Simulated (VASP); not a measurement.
Calculation: LDA (Ceperley-Alder, Perdew-Zunger), VASP's LDA PAW potentials (set 64) (plane waves; VASP 6.6.1).

The input files of a VASP run:

### POSCAR
```
La
1
    1.5397414986    -2.6669126653    -0.0000000000
    1.5397414986     2.6669126653    -0.0000000000
    0.0000000000     0.0000000000     9.9215297034
La
4
Direct
  0.0000000000   0.0000000000   0.5000000000
  0.0000000000   0.0000000000   0.0000000000
  0.3333330000   0.6666670000   0.2500000000
  0.6666670000   0.3333330000   0.7500000000
```

### INCAR
```
SYSTEM = La
PREC = Accurate
ENCUT = 500
EDIFF = 1E-6
NELM = 100
ALGO = Normal
LREAL = .FALSE.
LASPH = .TRUE.
ISMEAR = 1
SIGMA = 0.1
LMAXMIX = 6
LWAVE = .FALSE.
LCHARG = .FALSE.
IBRION = 2
ISIF = 3
NSW = 40
EDIFFG = -0.02
PSTRESS = 450
```

### KPOINTS
```
Automatic mesh
0
Gamma
11 11 3
0 0 0
```

POTCAR, in this order: La (LDA.64 set). Program: vasp_std.

Output of the run:

**OSZICAR**
```
...
DAV:  17    -0.193310682753E+02   -0.78877E-06   -0.78470E-06  1528   0.107E-02
   1 F= 0.35547883E+01 E0= 0.35549413E+01  d E =0.355479E+01
       N       E                     dE             d eps       ncg     rms          rms(c)
DAV:   1    -0.304914536618E+02   -0.11160E+02   -0.77699E+02  2378   0.328E+02    0.336E+01
DAV:   2    -0.158878921779E+02    0.14604E+02   -0.53211E+01  2870   0.121E+02    0.135E+01
DAV:   3    -0.110047631216E+02    0.48831E+01   -0.21127E+01  2626   0.567E+01    0.416E+00
DAV:   4    -0.111893185573E+02   -0.18456E+00   -0.26018E+00  3128   0.206E+01    0.143E+00
DAV:   5    -0.111971821573E+02   -0.78636E-02   -0.64094E-01  3040   0.794E+00    0.106E+00
DAV:   6    -0.112156788466E+02   -0.18497E-01   -0.14130E-01  3322   0.302E+00    0.847E-01
DAV:   7    -0.112203920339E+02   -0.47132E-02   -0.46328E-02  3286   0.229E+00    0.356E-01
DAV:   8    -0.112212824905E+02   -0.89046E-03   -0.98604E-03  2862   0.102E+00    0.170E-01
DAV:   9    -0.112213487172E+02   -0.66227E-04   -0.13093E-03  3246   0.383E-01    0.118E-01
DAV:  10    -0.112213936806E+02   -0.44963E-04   -0.18126E-04  3216   0.166E-01    0.794E-02
DAV:  11    -0.112213977563E+02   -0.40757E-05   -0.21638E-05  2768   0.423E-02    0.283E-02
DAV:  12    -0.112213949389E+02    0.28175E-05   -0.49733E-06  1880   0.298E-02    0.241E-02
DAV:  13    -0.112213934398E+02    0.14990E-05   -0.38972E-06  1752   0.320E-02    0.146E-02
DAV:  14    -0.112213930596E+02    0.38024E-06   -0.38318E-06  1782   0.380E-02
   2 F= 0.57996575E+01 E0= 0.57991730E+01  d E =0.224487E+01
       N       E                     dE             d eps       ncg     rms          rms(c)
DAV:   1    -0.294908976145E+02   -0.18270E+02   -0.36658E+02  2124   0.186E+02    0.266E+01
DAV:   2    -0.179089874447E+02    0.11582E+02   -0.95830E+01  2998   0.148E+02    0.442E+00
DAV:   3    -0.181602299184E+02   -0.25124E+00   -0.92816E+00  3220   0.282E+01    0.332E+00
DAV:   4    -0.180468845659E+02    0.11335E+00   -0.95224E-01  3072   0.747E+00    0.210E+00
DAV:   5    -0.179400158575E+02    0.10687E+00   -0.20828E-01  3094   0.375E+00    0.110E+00
DAV:   6    -0.179239572174E+02    0.16059E-01   -0.88016E-02  3172   0.258E+00    0.327E-01
DAV:   7    -0.179259178756E+02   -0.19607E-02   -0.11691E-02  3136   0.818E-01    0.217E-01
DAV:   8    -0.179247896964E+02    0.11282E-02   -0.24122E-03  2990   0.431E-01    0.564E-02
DAV:   9    -0.179247543245E+02    0.35372E-04   -0.62733E-04  3036   0.231E-01    0.237E-02
DAV:  10    -0.179247649600E+02   -0.10635E-04   -0.12177E-04  2854   0.518E-02    0.152E-02
DAV:  11    -0.179247679606E+02   -0.30006E-05   -0.33649E-05  1848   0.220E-02    0.762E-03
DAV:  12    -0.179247689112E+02   -0.95063E-06   -0.13842E-05  1560   0.175E-02    0.284E-03
DAV:  13    -0.179247694327E+02   -0.52152E-06   -0.55251E-06  1516   0.139E-02
   3 F= 0.31762514E+01 E0= 0.31754309E+01  d E =-.378537E+00
       N       E                     dE             d eps       ncg     rms          rms(c)
DAV:   1    -0.177918902404E+02    0.13288E+00   -0.42148E-01  2340   0.675E+00    0.728E-01
DAV:   2    -0.177815665500E+02    0.10324E-01   -0.43641E-02  2822   0.287E+00    0.247E-01
DAV:   3    -0.177796124443E+02    0.19541E-02   -0.10223E-02  2672   0.112E+00    0.564E-02
DAV:   4    -0.177796065338E+02    0.59105E-05   -0.91868E-04  3088   0.326E-01    0.241E-02
DAV:   5    -0.177796092175E+02   -0.26837E-05   -0.14569E-04  3032   0.107E-01    0.206E-02
DAV:   6    -0.177796172665E+02   -0.80490E-05   -0.73615E-05  3158   0.623E-02    0.126E-02
DAV:   7    -0.177796175043E+02   -0.23788E-06   -0.21002E-05  2458   0.482E-02    0.307E-03
DAV:   8    -0.177796172123E+02    0.29200E-06   -0.16271E-06  1452   0.222E-02
   4 F= 0.31720665E+01 E0= 0.31712513E+01  d E =-.382722E+00
       N       E                     dE             d eps       ncg     rms          rms(c)
DAV:   1    -0.177430769901E+02    0.36541E-01   -0.27106E-02  2332   0.171E+00    0.186E-01
DAV:   2    -0.177424067207E+02    0.67027E-03   -0.28463E-03  2848   0.738E-01    0.625E-02
DAV:   3    -0.177422817017E+02    0.12502E-03   -0.64586E-04  2706   0.281E-01    0.141E-02
DAV:   4    -0.177422809607E+02    0.74100E-06   -0.57257E-05  2910   0.818E-02    0.598E-03
DAV:   5    -0.177422810061E+02   -0.45372E-07   -0.81945E-06  2256   0.280E-02
   5 F= 0.31718677E+01 E0= 0.31710634E+01  d E =-.382921E+00
       N       E                     dE             d eps       ncg     rms          rms(c)
DAV:   1    -0.178866060920E+02   -0.14433E+00   -0.15016E+01  2954   0.759E+01    0.221E+00
DAV:   2    -0.177228262997E+02    0.16378E+00   -0.58322E-01  2998   0.816E+00    0.111E+00
DAV:   3    -0.176673032300E+02    0.55523E-01   -0.27461E-01  3200   0.544E+00    0.287E-01
DAV:   4    -0.176676491732E+02   -0.34594E-03   -0.16270E-02  3054   0.131E+00    0.151E-01
DAV:   5    -0.176677675396E+02   -0.11837E-03   -0.14217E-03  3288   0.331E-01    0.518E-02
DAV:   6    -0.176677162356E+02    0.51304E-04   -0.34793E-04  3088   0.191E-01    0.195E-02
DAV:   7    -0.176677118829E+02    0.43527E-05   -0.66524E-05  3072   0.746E-02    0.913E-03
DAV:   8    -0.176677124552E+02   -0.57233E-06   -0.77194E-06  1888   0.257E-02
   6 F= 0.31663786E+01 E0= 0.31667058E+01  d E =-.548912E-02
       N       E                     dE             d eps       ncg     rms          rms(c)
DAV:   1    -0.177630584242E+02   -0.95347E-01   -0.31172E+00  2880   0.348E+01    0.101E+00
DAV:   2    -0.177297876104E+02    0.33271E-01   -0.12329E-01  3038   0.402E+00    0.497E-01
DAV:   3    -0.177187156911E+02    0.11072E-01   -0.51680E-02  3176   0.241E+00    0.121E-01
DAV:   4    -0.177188116484E+02   -0.95957E-04   -0.29616E-03  2966   0.545E-01    0.652E-02
DAV:   5    -0.177188307640E+02   -0.19116E-04   -0.30337E-04  3288   0.162E-01    0.269E-02
DAV:   6    -0.177188199117E+02    0.10852E-04   -0.97112E-05  2948   0.947E-02    0.918E-03
DAV:   7    -0.177188192131E+02    0.69860E-06   -0.20666E-05  2520   0.471E-02    0.375E-03
DAV:   8    -0.177188192216E+02   -0.84274E-08   -0.23916E-06  1568   0.228E-02
   7 F= 0.31535058E+01 E0= 0.31529990E+01  d E =-.183618E-01
       N       E                     dE             d eps       ncg     rms          rms(c)
DAV:   1    -0.178954678139E+02   -0.17665E+00   -0.50009E-01  2256   0.727E+00    0.804E-01
DAV:   2    -0.178830456613E+02    0.12422E-01   -0.54833E-02  2812   0.319E+00    0.267E-01
DAV:   3    -0.178807630161E+02    0.22826E-02   -0.11701E-02  2686   0.119E+00    0.580E-02
DAV:   4    -0.178807393173E+02    0.23699E-04   -0.10593E-03  3130   0.350E-01    0.266E-02
DAV:   5    -0.178807351421E+02    0.41753E-05   -0.16839E-04  3040   0.118E-01    0.214E-02
DAV:   6    -0.178807440799E+02   -0.89379E-05   -0.91880E-05  3078   0.662E-02    0.115E-02
DAV:   7    -0.178807452603E+02   -0.11804E-05   -0.19476E-05  2596   0.461E-02    0.266E-03
DAV:   8    -0.178807449890E+02    0.27126E-06   -0.13690E-06  1396   0.207E-02
   8 F= 0.31545706E+01 E0= 0.31541599E+01  d E =0.106476E-02
       N       E                     dE             d eps       ncg     rms          rms(c)
DAV:   1    -0.177807054797E+02    0.10004E+00   -0.21826E-01  2230   0.483E+00    0.526E-01
DAV:   2    -0.177753882686E+02    0.53172E-02   -0.22848E-02  2806   0.206E+00    0.181E-01
DAV:   3    -0.177743409199E+02    0.10473E-02   -0.53575E-03  2626   0.812E-01    0.410E-02
DAV:   4    -0.177743395506E+02    0.13693E-05   -0.50037E-04  3104   0.236E-01    0.176E-02
DAV:   5    -0.177743402901E+02   -0.73945E-06   -0.74876E-05  3016   0.773E-02    0.148E-02
DAV:   6    -0.177743452474E+02   -0.49574E-05   -0.41625E-05  3070   0.466E-02    0.909E-03
DAV:   7    -0.177743454162E+02   -0.16879E-06   -0.11295E-05  2122   0.367E-02    0.213E-03
DAV:   8    -0.177743452590E+02    0.15723E-06   -0.85871E-07  1194   0.198E-02
   9 F= 0.31531451E+01 E0= 0.31526720E+01  d E =-.360751E-03
```

**OUTCAR**
```
------------------------ aborting loop because EDIFF is reached ----------------------------------------
  FORCE on cell =-STRESS in cart. coord.  units (eV):
  Direction    XX          YY          ZZ          XY          YZ          ZX
  --------------------------------------------------------------------------------------
  Total       20.9260381     20.9260910     20.9316946      0.0000000      0.0000000      0.0000000
  in kB      449.9687723    449.9699094    450.0904037      0.0000000      0.0000000      0.0000000
  external PRESSURE =       0.0096951 kB  Pullay stress =     450.0000000 kB
  volume of cell :       74.51
      direct lattice vectors                 reciprocal lattice vectors
     1.482202551 -2.567253370 -0.000000000     0.337335811 -0.194760675  0.000000000
     1.482202551  2.567253370 -0.000000000     0.337335811  0.194760675 -0.000000000
    -0.000000000  0.000000000  9.790591584     0.000000000 -0.000000000  0.102138874
 POSITION                                       TOTAL-FORCE (eV/Angst)
 -----------------------------------------------------------------------------------
     -0.00000      0.00000      4.89530         0.000000      0.000000      0.000000
      0.00000     -0.00000      0.00000         0.000000     -0.000000      0.000000
      1.48220      0.85575      2.44765         0.000000     -0.000000     -0.000000
      1.48220     -0.85575      7.34294        -0.000000      0.000000      0.000000
 -----------------------------------------------------------------------------------
    total drift:                               -0.000000     -0.000000      0.000000
  FREE ENERGIE OF THE ION-ELECTRON SYSTEM (eV)
  ---------------------------------------------------
  free  energy   TOTEN  =       -17.7743452590 eV

  energy  without entropy=      -17.7757644859  energy(sigma->0) =      -17.77481833
  enthalpy is  TOTEN    =         3.1531450956 eV   P V=       20.9274903545

 reached required accuracy - stopping structural energy minimisation
```
(Selected blocks of OUTCAR.)

File CONTCAR:
```
La
   1.00000000000000
     1.4822025514304593   -2.5672533697743525   -0.0000000000000000
     1.4822025514304593    2.5672533697743525   -0.0000000000000000
    -0.0000000000000000    0.0000000000000000    9.7905915841250426
  La
     4
Direct
     0.0000000000000000    0.0000000000000000    0.5000000000000000
     0.0000000000000000    0.0000000000000000    0.0000000000000000
     0.3333330000000032    0.6666669999999968    0.2500000000000000
     0.6666669999999968    0.3333330000000032    0.7500000000000000
```

Energy and stress use the plane-wave basis of the starting cell.

The crystal is elemental La in the dhcp structure, its phase at ambient pressure. This run relaxes it under an external pressure of 45 GPa, where real La has long left dhcp for other phases, so the cell is that of a hypothetical compressed dhcp phase. Symmetry was kept, so distortions that lower it aren't found.
